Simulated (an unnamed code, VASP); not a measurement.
# CuPt (CuPt in the L11 ordering): VASP beside the unnamed code, part 2 of 2

Wanted: the spread between two codes on one cell, functional and k mesh. The cell is generated by rule, not measured, and may not be a known phase. The cell is taken from a series of runs on this material, whose earlier steps may have relaxed, scaled, displaced or heated it; both programs get it as it stands.

VASP 6.6.1 and the unnamed code.

So far: The structure; VASP: relaxation of cell and atoms, PBEsol, pair 1; the unnamed code: relaxation of cell and atoms, PBEsol, pair 1; Differences.

The structure was built from a prototype and need not be the compound's stable phase.

**5. The unnamed code: relaxation of cell and atoms, PBEsol, pair 2**

Level of this step: the unnamed code beside VASP: Kohn-Sham DFT, plane waves, PBEsol (unnamed code).

The relaxed volume is the usual yardstick between codes: in a stiff, nearly cubic crystal its relative difference is about their pressure difference at one cell divided by the bulk modulus.

The cell is taken from a series of runs on this material, whose earlier steps may have relaxed, scaled, displaced or heated it; both programs get it as it stands.

Contents of input.yaml:

```yaml
crystal:
  lattice:
    - [3.77137, 1.88569, 1.88569]
    - [1.88569, 3.77137, 1.88569]
    - [1.88569, 1.88569, 3.77137]
  atoms:
    - { symbol: Cu, position: [0.0, 0.0, 0.0] }
    - { symbol: Pt, position: [0.5, 0.5, 0.5] }
kpoints:
  mp_grid: { grid: [12, 12, 12] }
hamiltonian:
  xc: pbesol
scf:
  occupations: { method: gaussian, width: 0.1 }
output:
  forces: true
  stress: true
  eigenvalues: true
relax:
  adjacent_minimum: "off"
  f_tol: 0.005
  max_steps: 80
  cell: { stress_tol: 0.05 }
```

Started as:

```console
dft run input.yaml --threads 4 --pin off --max-ram 8192MiB --backend cpu --events-out ev --progress --plain --runs-dir out
```

Numbers of over 12 decimals in the logs are rounded to 6 here.

The log of the run:

```text
[...]
Crystal: 2 atoms, lattice volume = 26.820 Å³
Basis set: ecut = 420 eV, 525 PW (Γ), FFT grids on a1−a3, a2−a3, a3, exchange–correlation on 36×36×64 points (8 copies of the dense FFT grid, shifted against one another)
Bands: 23, of which v1, the nominal top of the filled ones, is band 19 counted from 1 (18 counted from 0)
Symmetry: 12 space group operations
[...]
k-point 188: bands = [... 15 lower, 17.8896, 18.4315, 18.4315, 19.2311, 19.2311, 32.4619, 35.8021, 36.0605]
--- Relaxed structure (4 steps of the walk, 4 accepted, 1 SCFs on fresh bases) ---
[...]
cell:  # Å, volume = 26.7854 Å³
    - [3.733064, 1.829506, 1.829506]
    - [1.829506, 3.733064, 1.829506]
    - [1.829506, 1.829506, 3.733064]
  atoms:
    - { symbol: Cu, position: [0, 0, 0] }
    - { symbol: Pt, position: [0.5, 0.5, 0.500000] }
[key lines of the parts left out:]
SCF converged after 6 iterations
Free energy (F): -18972.905508 eV
Fermi energy:    20.354906 eV
P = ⅓ Tr σ = 0.0099 GPa (0.099 kbar)
```

It took 9.2 s on 4 threads of Arm Neoverse V1, shared host; peak memory 0.43 GiB.

**6. VASP: relaxation of cell and atoms, PBEsol, pair 2**

The same cell, functional, mesh and smearing now go to VASP, with its own data sets.

Contents of INCAR:

```
SYSTEM = CuPt
PREC = Accurate
ENCUT = 600
EDIFF = 1E-07
NELM = 120
ISMEAR = 0
SIGMA = 0.1
LREAL = .FALSE.
ALGO = Normal
GGA = PS
NBANDS = 16
LASPH = .TRUE.
LORBIT = 11
LWAVE = .FALSE.
LCHARG = .FALSE.
ISIF = 3
IBRION = 2
NSW = 80
EDIFFG = -0.005
GGA_COMPAT = .FALSE.
NELMIN = 4
KPAR = 2
```

Contents of POSCAR:

```
CuPt
1.0
    3.7713700000      1.8856900000      1.8856900000
    1.8856900000      3.7713700000      1.8856900000
    1.8856900000      1.8856900000      3.7713700000
Cu Pt
1 1
Direct
    0.0000000000      0.0000000000      0.0000000000
    0.5000000000      0.5000000000      0.5000000000
```

Contents of KPOINTS:

```
Automatic mesh
0
Gamma
12 12 12
0 0 0
```

Potentials, in the order of the species: Cu and Pt (PBE family, release 64).

Started as:

```console
mpirun -np 2 vasp_std
```

The log of the run:

```text
[banner, memory and clock lines left out]
running    2 mpi-ranks, on    1 nodes
[...]
[... a notice as in an earlier step ...]

 LDA part: xc-table for (Slater+PW92), standard interpolation
 POSCAR, INCAR and KPOINTS ok, starting setup
[...]
entering main loop
       N       E                     dE             d eps       ncg     rms          rms(c)
DAV:   1     0.122672211151E+03    0.12267E+03   -0.11457E+04  6440   0.208E+03
DAV:   2    -0.827649426586E+01   -0.13095E+03   -0.12337E+03  6256   0.332E+02
DAV:   3    -0.129540368167E+02   -0.46775E+01   -0.45496E+01  7600   0.680E+01
DAV:   4    -0.130099388158E+02   -0.55902E-01   -0.55881E-01  7104   0.627E+00
[...]
DAV:  12    -0.115848196127E+02   -0.14590E-05   -0.68822E-06  9320   0.501E-02    0.701E-03
DAV:  13    -0.115848189824E+02    0.63029E-06   -0.35484E-07  7496   0.941E-03    0.123E-03
DAV:  14    -0.115848189583E+02    0.24156E-07   -0.45801E-08  4088   0.878E-03
   1 F= -.11584819E+02 E0= -.11583781E+02  d E =-.115848E+02
[... from here on, the cycles between the ionic steps are left out ...]
   2 F= -.11594792E+02 E0= -.11593062E+02  d E =-.997286E-02
   3 F= -.11594863E+02 E0= -.11593233E+02  d E =-.100439E-01
   4 F= -.11593992E+02 E0= -.11592200E+02  d E =0.871106E-03
   5 F= -.11595624E+02 E0= -.11593928E+02  d E =-.761516E-03
[...]
reached required accuracy - stopping structural energy minimisation
```

Parts of OUTCAR (step 6):

```text
  Total       -0.0005771     -0.0005771     -0.0005771      0.0004792      0.0004792      0.0004792
  in kB       -0.0344915     -0.0344915     -0.0344915      0.0286399      0.0286399      0.0286399
  external PRESSURE =      -0.0344915 kB  Pullay stress =       0.0000000 kB

 POSITION                                       TOTAL-FORCE (eV/Angst)
 -----------------------------------------------------------------------------------
      0.00000      0.00000      0.00000         0.000000      0.000000     -0.000000
      3.69939      3.69939      3.69939        -0.000000     -0.000000      0.000000
 -----------------------------------------------------------------------------------
    total drift:                               -0.000000      0.000000     -0.000000

  FREE ENERGIE OF THE ION-ELECTRON SYSTEM (eV)
  ---------------------------------------------------
  free  energy   TOTEN  =       -11.5956244001 eV

  energy  without entropy=      -11.5922318954  energy(sigma->0) =      -11.59392815

[... 2 parts as in an earlier step ...]

[... 2 further parts left out ...]
[key lines of the parts left out:]
E-fermi :   9.4700
```

**7. Comparison**

What differs besides the data sets and the points named for the pairs above, as far as they apply: the data sets hold 37 valence electrons in the unnamed code (on its default PAW (the set named soft_2) files) and 21 in VASP. Total energies have different zeros and are not compared.

Both answers:

| quantity | unnamed code | VASP | difference |
| --- | --- | --- | --- |
| volume (Å³) | 26.79 | 26.81 | -0.08 % |
| edge a after relaxation, in the typed setting (Å) | 4.542 | 4.546 | -0.08 % |

**8. VASP: zone-centre phonons, PBEsol**

Second derivatives magnify differences that forces hide, and they need a tight electronic threshold.

Contents of INCAR:

```
SYSTEM = CuPt
PREC = Accurate
ENCUT = 600
EDIFF = 1E-08
NELM = 120
ISMEAR = 1
SIGMA = 0.2
LREAL = .FALSE.
ALGO = Normal
GGA = PS
NBANDS = 16
LASPH = .TRUE.
LORBIT = 11
LWAVE = .FALSE.
LCHARG = .FALSE.
ISIF = 2
IBRION = 8
GGA_COMPAT = .FALSE.
KPAR = 2
```

Contents of POSCAR:

```
CuPt
1.0
    3.7326418474      1.8289285935      1.8289285935
    1.8289285935      3.7326418474      1.8289285935
    1.8289285935      1.8289285935      3.7326418474
Cu Pt
1 1
Direct
    0.0000000000      0.0000000000      0.0000000000
    0.5000000000      0.5000000000      0.5000000000
```

Contents of KPOINTS:

```
Automatic mesh
0
Gamma
8 8 8
0 0 0
```

Started as:

```console
mpirun -np 2 vasp_std
```

The log of the run:

```text
[... set-up lines as in an earlier step ...]
 entering main loop
       N       E                     dE             d eps       ncg     rms          rms(c)
DAV:   1     0.123190067413E+03    0.12319E+03   -0.11321E+04  2160   0.208E+03
DAV:   2    -0.826450258433E+01   -0.13145E+03   -0.12417E+03  2136   0.335E+02
DAV:   3    -0.129789428799E+02   -0.47144E+01   -0.46091E+01  2640   0.688E+01
DAV:   4    -0.130338462911E+02   -0.54903E-01   -0.54884E-01  2520   0.624E+00
[...]
DAV:  15    -0.115563278822E+02    0.85085E-07   -0.13948E-07  3216   0.110E-02    0.591E-04
DAV:  16    -0.115563278931E+02   -0.10892E-07   -0.72997E-09  1520   0.224E-03    0.319E-04
DAV:  17    -0.115563279003E+02   -0.72482E-08   -0.18909E-09  1400   0.136E-03
   1 F= -.11556328E+02 E0= -.11554151E+02  d E =-.653025E-02
 Linear response reoptimize wavefunctions to high precision
DAV:   1    -0.115563279016E+02   -0.12733E-08   -0.12352E-09  1536   0.522E-04
DAV:   2    -0.115563279016E+02   -0.56389E-10   -0.45648E-10  1352   0.360E-04
 Linear response DOF=           2
 Linear response progress:
[...]
RMM:  13    -0.239224239596E+00   -0.30903E-07   -0.12477E-08  8583   0.908E-05    0.923E-06
RMM:  14    -0.239224256748E+00   -0.17152E-07   -0.10577E-08  8710   0.811E-05    0.219E-06
RMM:  15    -0.239224257417E+00   -0.66854E-09   -0.11402E-08  8754   0.722E-05    0.526E-07
 first order change of Fermi-energy   0.20261E-03
 force on displaced ion       1 direction 1 :  -4.939  -2.646  -2.646
 Linear response progress:
  Degree of freedom:   2/  2
       N       E                     dE             d eps       ncg     rms          rms(c)
RMM:   1    -0.243862587100E+00   -0.24386E+00   -0.22029E-01  8527   0.383E+00
RMM:   2    -0.242517902510E+00    0.13447E-02   -0.11438E-02  7291   0.134E+00    0.110E-01
RMM:   3    -0.242812294402E+00   -0.29439E-03   -0.43753E-03  8185   0.466E-01    0.759E-02
RMM:   4    -0.242649714948E+00    0.16258E-03   -0.37153E-04  8271   0.150E-01    0.281E-02
[...]
RMM:  13    -0.242689864185E+00    0.34723E-07   -0.11907E-08  8627   0.109E-04    0.464E-06
RMM:  14    -0.242689828170E+00    0.36015E-07   -0.11795E-08  8928   0.911E-05    0.100E-06
RMM:  15    -0.242689831685E+00   -0.35153E-08   -0.11793E-08  9637   0.855E-05    0.651E-07
 first order change of Fermi-energy  -0.79708E-04
 force on displaced ion       2 direction 1 :  -4.951  -2.653  -2.653
 Linear response finished
```

From OUTCAR (step 8):

```text
  Total        0.1397172      0.1397172      0.1397172     -0.2113275     -0.2113275     -0.2113275
  in kB        8.3576401      8.3576401      8.3576401    -12.6412417    -12.6412417    -12.6412417
  external PRESSURE =       8.3576401 kB  Pullay stress =       0.0000000 kB

 POSITION                                       TOTAL-FORCE (eV/Angst)
 -----------------------------------------------------------------------------------
      0.00000      0.00000      0.00000        -0.000000      0.000000      0.000000
      3.69525      3.69525      3.69525         0.000000     -0.000000     -0.000000
 -----------------------------------------------------------------------------------
    total drift:                                0.000000     -0.000000      0.000000

[... 2 further parts left out ...]
```

**9. The unnamed code: zone-centre phonons, PBEsol**

The same cell, functional, mesh and smearing now go to the unnamed code, which takes its cutoff from its data sets.

The cell is taken from a series of runs on this material, whose earlier steps may have relaxed, scaled, displaced or heated it; both programs get it as it stands.

Contents of input.yaml:

```yaml
crystal:
  lattice:
    - [3.7326418474, 1.8289285935, 1.8289285935]
    - [1.8289285935, 3.7326418474, 1.8289285935]
    - [1.8289285935, 1.8289285935, 3.7326418474]
  atoms:
    - { symbol: Cu, position: [0.0, 0.0, 0.0] }
    - { symbol: Pt, position: [0.5, 0.5, 0.5] }
kpoints:
  mp_grid: { grid: [8, 8, 8] }
hamiltonian:
  xc: pbesol
scf:
  occupations: { method: methfessel_paxton, width: 0.2 }
output:
  eigenvalues: true
phonons:
  method: dfpt
  qmesh: [2, 2, 2]
  temperatures: { t_max: 1000, t_step: 50 }
  qpath:
    path:
      - [[0.0, 0.0, 0.0], [0.5, 0.5, 0.5], [0.81121592, 0.18878408, 0.5]]
      - [[0.5, -0.18878408, 0.18878408], [0.5, 0.0, 0.0], [0.0, 0.0, 0.0], [0.34439204, -0.34439204, 0.0]]
      - [[0.65560796, 0.0, 0.34439204], [0.5, 0.0, 0.5], [0.0, 0.0, 0.0]]
    npoints: 10
```

Started as:

```console
dft run input.yaml --threads 4 --pin off --max-ram 8192MiB --backend cpu --events-out ev --progress --plain --runs-dir out
```

The log of the run:

```text
[...]
Crystal: 2 atoms, lattice volume = 26.784 Å³
Basis set: ecut = 420 eV, 537 PW (Γ), exchange–correlation on 64×64×64 points (8 copies of the dense FFT grid, shifted against one another)
Bands: 23, of which v1, the nominal top of the filled ones, is band 19 counted from 1 (18 counted from 0)
Symmetry: 12 space group operations
k-points: 65 of 512
[...]
largest difference from the sums on the solved wave vectors: F 7.11e-2 eV, S 1.03e-4 and C_V 3.23e-5 eV/K
  zero-point energy: 0.053870 eV/cell   skipped modes (ω ≤ 0): 3   left out of the sums: 2.28e-5 of the cell's modes: C_V's classical limit lies that fraction below 3 k_B per atom; for a crystal, a wire or a layer, F and S can be off by more, and a phonons.interpolated_qmesh denser along its periods is the remedy for the sampling
[key lines of the parts left out:]
SCF converged after 10 iterations
Free energy (F): -18972.866266 eV
Fermi energy:    20.207899 eV
```

Run time: 62 s. Hardware: 4 threads of Arm Neoverse V1, shared host; peak memory 0.79 GiB.

**10. Side by side**

What differs besides the data sets and the points named for the pairs above, as far as they apply: VASP's run holds the zone centre alone; the data sets hold 37 valence electrons in the unnamed code (on its default PAW (the set named soft_2) files) and 21 in VASP. Total energies have different zeros and are not compared.

Both answers:

| quantity | unnamed code | VASP | difference |
| --- | --- | --- | --- |
| optical mode 1 to 2 (cm⁻¹) | 114.3 | 114.1 | +0.18 % |
| optical mode 3 (cm⁻¹) | 240.9 | 241.0 | -0.03 % |

Modes are paired by rising frequency, not by their patterns, so a pair may set unlike modes beside each other; they are those without the splitting of longitudinal modes.

**11. Summary of results**

- difference in volume (relaxation of cell and atoms, PBEsol, pair 1): -0.085 %
- difference in volume (relaxation of cell and atoms, PBEsol, pair 2): -0.083 %
- r.m.s. difference of the optical zone-centre modes, each program's sorted by frequency (zone-centre phonons, PBEsol): 0.17 cm⁻¹

What this shows: The difference in volume is -0.085 % (relaxation of cell and atoms, PBEsol, pair 1), within the 1.2 % picked in this series as the mark of a large difference, as far as the stopping tolerances let one tell. The data sets hold unlike numbers of valence electrons (37 in the unnamed code and 21 in VASP), so part of the differences may come from the potentials. How closely two codes agree says nothing of how well the functional describes the real material.

[Lines on the potential files, build, host, timing and source positions are cut from VASP's logs without a mark.]

[Logs are printed without paths, hosts, clocks, repeated set-up lines and the standing remarks that a program may print on its own settings, such as how far it seeks lower states.]

[Hosts, paths, dates, database ids (printed as entryN), source tags and the programs' standing remarks are cut or masked in the printed files.]

[VASP runs that did not converge can be left out without a line of their own.]
